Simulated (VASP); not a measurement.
Wanted: the native input for a VASP 6.6.1 run.

| Property | Result |
| --- | --- |
| Task | single point |
| Functional | PBE |
| Potentials or basis | VASP PAW PBE potentials, release 64 (La, Ag) |
| Cutoff | 520 eV |
| k mesh | 14 × 14 × 14 |
| Occupations | gaussian, width 0.15 eV |
| Spin | no spin polarisation |
| Dipole correction | no |
| Further INCAR settings | ALGO = Normal; EDIFF = 1e-07; NBANDS = 18 |

The structure of LaAg lies in POSCAR:

```
LaAg
1.0
    3.8306047838      0.0000000000      0.0000000000
    0.0000000000      3.8306047838      0.0000000000
    0.0000000000      0.0000000000      3.8306047838
La Ag
1 1
Direct
    0.0000000000      0.0000000000      0.0000000000
    0.5000000000      0.5000000000      0.5000000000
```

The cell comes from a database or a generator and needn't be the stable form of this composition.

The input as run:

INCAR

```
SYSTEM = LaAg
ALGO = Normal
EDIFF = 1E-7
ENCUT = 520
GGA = PE
ISIF = 2
ISMEAR = 0
LASPH = .True.
LCHARG = .True.
LELF = .True.
LREAL = .False.
LVHAR = .True.
LWAVE = .False.
NBANDS = 18
NELM = 100
PREC = Accurate
SIGMA = 0.15
```

KPOINTS

```
k-points
0
Gamma
  14 14 14
  0 0 0
```

Potentials or basis: VASP PAW PBE potentials, release 64 (La, Ag).

Run with:

```sh
$ cat potpaw_PBE.64/La/POTCAR potpaw_PBE.64/Ag/POTCAR > POTCAR
$ mpirun -np 1 vasp_std > vasp.out
```

Results of the run:

The pressure is 0.0 GPa and the band gap on the k mesh is none (metal or under the smearing width).

Wall time 89 s on 1 thread of Intel(R) Xeon(R) Platinum 8375C CPU @ 2.90GHz (Ice Lake), on a shared host, peak memory 0.28 GiB.
